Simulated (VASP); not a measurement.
# InSiH₅O: harmonic vibrations of a molecule

InSiH₅O, molecule in box, 8 atoms in the cell. PBE, harmonic vibrations; PAW potentials Si, O, In_d, H (PBE set).

## Input

INCAR.step1:
```
  PREC = Accurate
  ENCUT = 400
  EDIFF = 1E-8
  ISMEAR = 0
  SIGMA = 0.01
  ISYM = 0
  LREAL = False
  LASPH = True
  NELM = 100
  ALGO = Normal
  LWAVE = False
  LCHARG = False
  IBRION = 2
  NSW = 150
  ISIF = 2
  EDIFFG = -0.005
  POTIM = 0.5
```

INCAR.step2, as INCAR.step1 but for:
```
- IBRION = 2
- NSW = 150
- ISIF = 2
- EDIFFG = -0.005
- POTIM = 0.5
+ IBRION = 5
+ NFREE = 2
+ POTIM = 0.015
+ NSW = 1
```

KPOINTS:
```
k-points
0
Gamma
  1 1 1
```

POSCAR.step1:
```
InSiH5O
1.0
   14.0000000000      0.0000000000      0.0000000000
    0.0000000000     14.0000000000      0.0000000000
    0.0000000000      0.0000000000     12.0000000000
Si O In H
1 1 1 5
Direct
    0.4166392900      0.5949928600      0.5011125000
    0.5123178600      0.5393142900      0.5410041700
    0.5512607100      0.4079214300      0.5858041700
    0.3321678600      0.5297142900      0.4959625000
    0.4300392900      0.6369928600      0.3880541700
    0.3928750000      0.6739857100      0.5796291700
    0.6696892900      0.4055500000      0.6176125000
    0.4584107100      0.3290142900      0.5821125000
```

Commands (each step's output is kept before the next begins):
```
cat potpaw_PBE.64/Si/POTCAR potpaw_PBE.64/O/POTCAR potpaw_PBE.64/In_d/POTCAR potpaw_PBE.64/H/POTCAR > POTCAR
cp INCAR.step1 INCAR
cp POSCAR.step1 POSCAR
mpirun -np 8 vasp_gam > vasp.out
cp CONTCAR POSCAR
cp INCAR.step2 INCAR
mpirun -np 8 vasp_gam > vasp.out
```

## Result

- Vibrations (cm⁻¹; a negative value is imaginary): 2148, 2140, 2115, 1828, 1793, 964, 951, 932, 929, 712, 702, 539, 535, 417, 382, 110, 92, 58
- Zero-point energy (eV): 1.075
- Translations and rotations, which should read zero (cm⁻¹): -18, -10, -4, 4, 7, 17
- Vibrational entropy at 298 K (meV/K): 0.674
- Displaced cells: 48
- Ionic steps, all stages: 97
- Electronic steps, all stages: 1631

VASP 6.6.1 took 1788 s on 8 cores (AMD EPYC 7R13 (Zen 3)), a shared host.
